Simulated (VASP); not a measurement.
# Y2NO2 in VASP: further runs

Y2NO2 is run at these levels: PBE+D3(BJ); tasks: single point.

Program: VASP 6.6.1. These are calculated values, not measurements. Logs are shortened: lines on timing, memory, paths and dates and some standing lists are left out, and cuts for length are marked.

## (1) The cell of the first run

The cell holds a slab with vacuum, 5 atoms: a = 3.406 Å, b = 3.458 Å, c = 34.000 Å, α = 90.00°, β = 90.00°, γ = 119.50°.

## (2) Single point, PBE+D3(BJ) (strain along x -0.020, then relaxed in part)

INCAR reads:

```
SYSTEM = Y2NO2
  ALGO = Normal
  DIPOL = 0.5 0.5 0.500
  EDIFF = 1E-6
  ENCUT = 520
  GGA = PE
  GGA_COMPAT = .FALSE.
  IDIPOL = 3
  ISIF = 2
  ISMEAR = 0
  IVDW = 12
  LASPH = .TRUE.
  LCHARG = .FALSE.
  LDIPOL = .TRUE.
  LREAL = .FALSE.
  LWAVE = .FALSE.
  NBANDS = 28
  NELM = 120
  NELMDL = -8
  PREC = Accurate
  SIGMA = 0.1
```

KPOINTS reads:

```
k-points
0
G
  12 12 1
  0 0 0
```

POSCAR reads:

```
Y2NO2
1.0
    3.4057075951      0.0000000000      0.0000000000
   -1.7028537975      3.0096217298      0.0000000000
    0.0000000000      0.0000000000     34.0000000000
Y N O
2 1 2
Direct
    0.3350950619      0.6701901238      0.5453051512
    0.6649049381      0.3298098762      0.4546948488
    0.0000000000      0.0000000000      0.5000000000
    0.0044462833      0.0088925666      0.5721040727
   -0.0044462833     -0.0088925666      0.4278959273
```

Potentials or basis: VASP PAW PBE potentials, release 64 (Y_sv, N, O).

Run with:

```
> cat potpaw_PBE.64/Y_sv/POTCAR potpaw_PBE.64/N/POTCAR potpaw_PBE.64/O/POTCAR > POTCAR
> mpirun -np 1 vasp_std > vasp.out
```

OUTCAR:

```text
SYSTEM = Y2NO2
   EDIFF = 1E-6
   ENCUT = 520
   GGA = PE
   ISIF = 2
   ISMEAR = 0
   IVDW = 12
   LASPH = .TRUE.
   LREAL = .FALSE.
   NELM = 120
   NELMDL = -8
   PREC = Accurate
 IVDW          = 12

 ion  position               nearest neighbor table
   1  0.335  0.670  0.545-   4 2.18   4 2.18   4 2.19   3 2.50   3 2.50   3 2.54   2 3.66   2 3.67
                             2 3.67
   2  0.665  0.330  0.455-   5 2.18   5 2.18   5 2.19   3 2.50   3 2.50   3 2.54   1 3.66   1 3.67
                             1 3.67
   3  0.000  0.000  0.500-   1 2.50   2 2.50   2 2.50   1 2.50   2 2.54   1 2.54
   4  0.004  0.009  0.572-   1 2.18   1 2.18   1 2.19
   5  0.996  0.991  0.428-   2 2.18   2 2.18   2 2.19

  LATTYP: Found a base centered orthorhombic cell.
 ALAT       =     3.4057075951
 B/A-ratio  =     1.7673987832
 C/A-ratio  =     9.9832410888

  Lattice vectors:

 A1 = (   1.7028537975,  -3.0096217298,   0.0000000000)
 A2 = (   1.7028537976,   3.0096217298,   0.0000000000)
 A3 = (   0.0000000000,   0.0000000000,  34.0000000000)

Analysis of symmetry for initial positions (statically):
=====================================================================
 Subroutine PRICEL returns:
 Original cell was already a primitive cell.

 Routine SETGRP: Setting up the symmetry group for a
 base centered orthorhombic supercell.

 Subroutine GETGRP returns: Found  4 space group operations
 (whereof  4 operations were pure point group operations)
 out of a pool of  8 trial point group operations.

The static configuration has the point symmetry C_2h.

Analysis of symmetry for dynamics (positions and initial velocities):
=====================================================================
 Subroutine PRICEL returns:
 Original cell was already a primitive cell.

 Routine SETGRP: Setting up the symmetry group for a
 base centered orthorhombic supercell.

 Subroutine GETGRP returns: Found  4 space group operations
 (whereof  4 operations were pure point group operations)
 out of a pool of  8 trial point group operations.

The dynamic configuration has the point symmetry C_2h.

 Subroutine INISYM returns: Found  4 space group operations
 (whereof  4 operations are pure point group operations),
 and found     1 'primitive' translations

----------------------------------------------------------------------------------------

                                     Primitive cell

  volume of cell :     348.4963

  direct lattice vectors                    reciprocal lattice vectors
     3.405707595  0.000000000  0.000000000     0.293624738  0.166133835  0.000000000
    -1.702853797  3.009621730  0.000000000     0.000000000  0.332267670  0.000000000
     0.000000000  0.000000000 34.000000000     0.000000000  0.000000000  0.029411765

  length of vectors
     3.405707595  3.457966745 34.000000000     0.337366178  0.332267670  0.029411765

  position of ions in fractional coordinates (direct lattice)
     0.335095062  0.670190124  0.545305151
     0.664904938  0.329809876  0.454694849
     0.000000000  0.000000000  0.500000000
     0.004446283  0.008892567  0.572104073
     0.995553717  0.991107433  0.427895927

  ion indices of the primitive-cell ions
   primitive index   ion index
                 1           1
                 2           2
                 3           3
                 4           4
                 5           5

----------------------------------------------------------------------------------------

 KPOINTS: k-points

Automatic generation of k-mesh.
 Grid dimensions read from file:
 generate k-points for:   12   12    1

 Generating k-lattice:

  Cartesian coordinates                     Fractional coordinates (reciprocal lattice)
     0.024468728  0.013844486  0.000000000     0.083333333  0.000000000  0.000000000
     0.000000000  0.027688973  0.000000000     0.000000000  0.083333333  0.000000000
     0.000000000  0.000000000  0.029411765     0.000000000  0.000000000  1.000000000

  Length of vectors
     0.028113848  0.027688973  0.029411765

  Shift w.r.t. Gamma in fractional coordinates (k-lattice)
     0.000000000  0.000000000  0.000000000

 Subroutine IBZKPT returns following result:
 ===========================================

 Found     43 irreducible k-points:

 Following reciprocal coordinates:
            Coordinates               Weight
  0.000000  0.000000  0.000000      1.000000
  0.083333  0.000000  0.000000      4.000000
  0.166667  0.000000  0.000000      4.000000
  0.250000  0.000000  0.000000      4.000000
  0.333333  0.000000  0.000000      4.000000
  0.416667  0.000000  0.000000      4.000000
[... 16 lines left out ...]
  0.333333  0.166667  0.000000      4.000000
  0.416667  0.166667  0.000000      4.000000
 [... further k-points ...]
   k-points           NKPTS =     43   k-points in BZ     NKDIM =     43   number of bands    NBANDS=     28
   number of dos      NEDOS =    301   number of ions     NIONS =      5
   total plane-waves  NPLWV = 200704
   dimension x,y,z NGX =    28 NGY =   28 NGZ =  256
   dimension x,y,z NGXF=    56 NGYF=   56 NGZF=  512
   ions per type =               2   1   2
   NGX,Y,Z   is equivalent  to a cutoff of  13.67, 13.46, 12.52 a.u.
   NGXF,Y,Z  is equivalent  to a cutoff of  27.34, 26.92, 25.03 a.u.
 SYSTEM =  Y2NO2
   PREC   = accura    normal or accurate (medium, high low for compatibility)
   ISTART =      0    job   : 0-new  1-cont  2-samecut
   ICHARG =      2    charge: 1-file 2-atom 10-const
   ISPIN  =      1    spin polarized calculation?
   LNONCOLLINEAR =      F non collinear calculations
   LSORBIT =      F    spin-orbit coupling
   LASPH  =      T    aspherical Exc in radial PAW
   ENCUT  =  520.0 eV  38.22 Ry    6.18 a.u.   6.33  6.43 63.22*2*pi/ulx,y,z
   NELM   =    120;   NELMIN=  2; NELMDL= -8     # of ELM steps
   EDIFF  = 0.1E-05   stopping-criterion for ELM
   LREAL  =      F    real-space projection
   EDIFFG = 0.1E-04   stopping-criterion for IOM
   NSW    =      0    number of steps for IOM
   IBRION =     -1    ionic relax: 0-MD 1-quasi-New 2-CG
   NFREE  =      0    steps in history (QN), initial steepest desc. (CG)
   ISIF   =      2    stress and relaxation
   ISYM   =      2    0-nonsym 1-usesym 2-fastsym
   POTIM  = 0.5000    time-step for ionic-motion
   TEBEG  =    0.0;   TEEND  =   0.0 temperature during run
   PSTRESS=    0.0 pullay stress
   NELECT =      39.0000    total number of electrons
   NUPDOWN=      -1.0000    fix difference up-down
   EMIN   =  10.00;   EMAX   =-10.00  energy-range for DOS
   EFERMI =   0.00;   METHOD = LEGACY
   ISMEAR =     0;   SIGMA  =   0.10  broadening in eV -4-tet -1-fermi 0-gaus
   EFERMI_NEDOS =   21; number of points for ismear=-14 and -15
   IALGO  =     38    algorithm
   IMIX   =      4    mixing-type and parameters
     AMIX     =   0.40;   BMIX     =  1.00
     AMIX_MAG =   1.60;   BMIX_MAG =  1.00
  volume/ion in A,a.u.               =      69.70       470.35
  Fermi-wavevector in a.u.,A,eV,Ry     =   0.788915  1.490833  8.468091  0.622387
  Thomas-Fermi vector in A             =   1.893952
   LORBIT       =      0    0 simple, 1 ext, 2 COOP (PROOUT), +10 PAW based schemes
   GGA     = PE    functional components
   LHFCALC =     F    Hartree Fock is set to
   AEXX    =    0.0000 exact exchange contribution
   IVDW    =    12    specifies the selected vdW correction
   LEPSILON=     F    determine dielectric tensor
   LRPA    =     F    only Hartree local field effects (RPA)
 non-spin polarized calculation
 Gauss-broadening in eV      SIGMA  =   0.10
  energy-cutoff  :      520.00
  volume of cell :      348.50
 maximum number of plane-waves:      9459
 NGX is ok and might be reduce to    28
   NGX = 13   NGY = 13   NGZ =127

 dipolmoment           0.000000      0.000000     -0.000000 electrons x Angstroem

 number of electron      38.9999995 magnetization

 dipolmoment           0.000000      0.000000      0.000000 electrons x Angstroem

 Free energy of the ion-electron system (eV)
  ---------------------------------------------------
  ext. energy  EPLUGINS =         0.00000000
  ---------------------------------------------------
  free energy    TOTEN  =       -41.85973793 eV

  energy without entropy =      -41.80840293  energy(sigma->0) =      -41.83407043

 E-fermi :  -3.9653     XC(G=0):  -2.5437

 val. band max:       -3.9668611158   @ k =   0.3333   0.1667   0.0000
 cond. band min:      -3.9610453388   @ k =   0.1667   0.2500   0.0000
 fundamental gap:      0.0058157770
 Fermi energy:        -3.9652671370

 k-point     1 :       0.0000    0.0000    0.0000
  band No.  band energies     occupation
      1     -45.0934      2.00000
      2     -45.0637      2.00000
      3     -25.6365      2.00000
      4     -25.3062      2.00000
      5     -24.8674      2.00000
      6     -24.8518      2.00000
[... 20 lines left out ...]
     27       1.4677      0.00000
     28       1.9237      0.00000

 k-point     2 :       0.0833    0.0000    0.0000
  band No.  band energies     occupation
      1     -45.0863      2.00000
      2     -45.0575      2.00000
      3     -25.6133      2.00000
      4     -25.3321      2.00000
      5     -24.9539      2.00000
      6     -24.9114      2.00000
[... 20 lines left out ...]
     27       1.5113      0.00000
     28       2.0343      0.00000

 k-point     3 :       0.1667    0.0000    0.0000
  band No.  band energies     occupation
      1     -45.0667      2.00000
      2     -45.0406      2.00000
      3     -25.5649      2.00000
      4     -25.4536      2.00000
      5     -25.2228      2.00000
      6     -24.9947      2.00000
[... 20 lines left out ...]
     27       1.9314      0.00000
     28       2.3608      0.00000

 k-point     4 :       0.2500    0.0000    0.0000
  band No.  band energies     occupation
      1     -45.0396      2.00000
      2     -45.0177      2.00000
      3     -25.7127      2.00000
      4     -25.6582      2.00000
      5     -25.3491      2.00000
      6     -25.0141      2.00000
[... 20 lines left out ...]
     27       2.5508      0.00000
     28       2.7342      0.00000

 k-point     5 :       0.3333    0.0000    0.0000
  band No.  band energies     occupation
      1     -45.0119      2.00000
      2     -44.9951      2.00000
      3     -25.9776      2.00000
      4     -25.9260      2.00000
      5     -25.2517      2.00000
      6     -25.0359      2.00000
[... 20 lines left out ...]
     27       3.1756      0.00000
     28       3.2364      0.00000

 k-point     6 :       0.4167    0.0000    0.0000
  band No.  band energies     occupation
      1     -44.9908      2.00000
      2     -44.9790      2.00000
      3     -26.1750      2.00000
      4     -26.1099      2.00000
      5     -25.1436      2.00000
      6     -25.0748      2.00000
[... 463 lines left out ...]
      5     -25.3177      2.00000
      6     -25.0289      2.00000
[... 20 lines left out ...]
     27       2.7247      0.00000
     28       2.8630      0.00000

 k-point    22 :       0.2500    0.1667    0.0000
  band No.  band energies     occupation
      1     -45.0042      2.00000
      2     -44.9895      2.00000
      3     -25.9888      2.00000
      4     -25.9416      2.00000
      5     -25.2417      2.00000
      6     -25.1294      2.00000
[... 20 lines left out ...]
     27       3.0651      0.00000
     28       3.2246      0.00000

 k-point    23 :       0.3333    0.1667    0.0000
  band No.  band energies     occupation
      1     -44.9849      2.00000
      2     -44.9753      2.00000
      3     -26.1436      2.00000
      4     -26.0633      2.00000
      5     -25.2396      2.00000
      6     -25.1874      2.00000
[... 20 lines left out ...]
     27       3.2615      0.00000
     28       3.4176      0.00000

 k-point    24 :       0.4167    0.1667    0.0000
  band No.  band energies     occupation
      1     -44.9766      2.00000
      2     -44.9698      2.00000
      3     -26.2044      2.00000
      4     -26.1130      2.00000
      5     -25.2558      2.00000
      6     -25.2041      2.00000
[... 20 lines left out ...]
     27       3.3173      0.00000
     28       3.5805      0.00000

 [... further k-points ...]

------------------------ aborting loop because EDIFF is reached ----------------------------------------

 vacuum level on the upper side and lower side of the slab       (xc-potential included)        -0.007        -0.007

 Edisp (eV)   -0.84620

 E8    (eV) :    -0.3961

  FORCE on cell =-STRESS in cart. coord.  units (eV):
  Direction    XX          YY          ZZ          XY          YZ          ZX
  --------------------------------------------------------------------------------------
  -------------------------------------------------------------------------------------
  Total       2.12382     1.16130    -0.02532     0.00000     0.03753     0.00000
  in kB       9.76406     5.33896    -0.11641     0.00000     0.17252     0.00000
  external pressure =        5.00 kB  Pullay stress =        0.00 kB

 VOLUME and BASIS-vectors are now :
 -----------------------------------------------------------------------------
  energy-cutoff  :      520.00
  volume of cell :      348.50
      direct lattice vectors                 reciprocal lattice vectors
     3.405707595  0.000000000  0.000000000     0.293624738  0.166133835  0.000000000
    -1.702853797  3.009621730  0.000000000     0.000000000  0.332267670  0.000000000
     0.000000000  0.000000000 34.000000000     0.000000000  0.000000000  0.029411765

 POSITION                                       TOTAL-FORCE (eV/Angst)
 -----------------------------------------------------------------------------------
      0.00000      2.01702     18.54038         0.000000      0.006019     -0.003629
      1.70285      0.99260     15.45962        -0.000000     -0.006019      0.003629
      0.00000      0.00000     17.00000         0.000000      0.000000      0.000000
      0.00000      0.02676     19.45154         0.000000      0.003979      0.008702
      1.70285      2.98286     14.54846        -0.000000     -0.003979     -0.008702
 -----------------------------------------------------------------------------------
    total drift:                                0.000000     -0.000000      0.000000

  FREE ENERGIE OF THE ION-ELECTRON SYSTEM (eV)
  ---------------------------------------------------
  free  energy   TOTEN  =       -42.7059381766 eV

  energy  without entropy=      -42.6546031807  energy(sigma->0) =      -42.68027068

 vacuum level on the upper side and lower side of the slab         1.911         1.911
```

Wall time 17 min (1 thread of Oxide Virtual Turin-like, shared host); peak memory 0.72 GiB.

What came out:

```
Free energy                : -42.7059 eV
Largest force              : 0.010 eV/Å
Band gap on the k mesh     : zero (an odd number of electrons rules out a gap without spin polarisation)
Dispersion energy per atom : -0.169 eV
```

Forces in eV/Å, atoms in the order of the input:
```
Y    0.000  0.006 -0.004
Y    0.000 -0.006  0.004
N    0.000  0.000  0.000
O    0.000  0.004  0.009
O    0.000 -0.004 -0.009
```

Caveat: the cell differs from its parent crystal (strain along x -0.020, then relaxed in part); an odd number of electrons without spin polarisation forces a metal; a magnetic or distorted state may lie lower.

## (3) Single point, PBE+D3(BJ) (strain along x +0.020, then relaxed in part)

INCAR reads:

```
  PREC = Accurate
  ENCUT = 520
  EDIFF = 1E-6
  ISMEAR = 0
  SIGMA = 0.1
  LREAL = False
  LASPH = True
  NELM = 120
  ALGO = Normal
  ISIF = 2
  LWAVE = False
  LCHARG = False
  LDIPOL = True
  IDIPOL = 3
  DIPOL = 0.5 0.5 0.500
  GGA = PE
  IVDW = 12
  NBANDS = 28
  GGA_COMPAT = False
  NELMDL = -8
```

KPOINTS reads:

```
regular mesh
0
Gamma
  12 12 1
```

POSCAR reads:

```
Y2NO2
1.0
    3.5447160683      0.0000000000      0.0000000000
   -1.7723580341      3.0096217298      0.0000000000
    0.0000000000      0.0000000000     34.0000000000
Y N O
2 1 2
Direct
    0.3289958910      0.6579917819      0.5454859504
    0.6710041090      0.3420082181      0.4545140496
    0.0000000000      0.0000000000      0.5000000000
   -0.0073626412     -0.0147252824      0.5712880602
    0.0073626412      0.0147252824      0.4287119398
```

Potentials or basis: VASP PAW PBE potentials, release 64 (Y_sv, N, O).

Run with:

```
> cat potpaw_PBE.64/Y_sv/POTCAR potpaw_PBE.64/N/POTCAR potpaw_PBE.64/O/POTCAR > POTCAR
> mpirun -np 1 vasp_std > vasp.out
```

It took 23 min on 1 thread of Oxide Virtual Turin-like, shared host; peak memory 0.73 GiB.

Results (log left out):

```
Free energy                : -42.7087 eV
Largest force              : 0.005 eV/Å
Band gap on the k mesh     : zero (an odd number of electrons rules out a gap without spin polarisation)
Dispersion energy per atom : -0.162 eV
```

Forces on the atoms (eV/Å):
```
Y    0.000  0.000 -0.005
Y    0.000  0.000  0.005
N    0.000  0.000  0.000
O    0.000 -0.003  0.004
O    0.000  0.003 -0.004
```

Levels at points of the mesh, in eV from the Fermi level:
```
           k point  band 17  band 18  band 19  band 20  band 21  band 22
(0.00, 0.00, 0.00)    -3.05    -1.27    -1.26    -0.16     2.71     3.70
(0.50, 0.00, 0.00)    -2.49    -2.30    -1.56     0.05     1.89     3.72
(0.00, 0.50, 0.00)    -2.54    -2.31    -1.60     0.04     1.93     3.78
```

Caveat: the cell differs from its parent crystal (strain along x +0.020, then relaxed in part); an odd number of electrons without spin polarisation forces a metal; a magnetic or distorted state may lie lower.
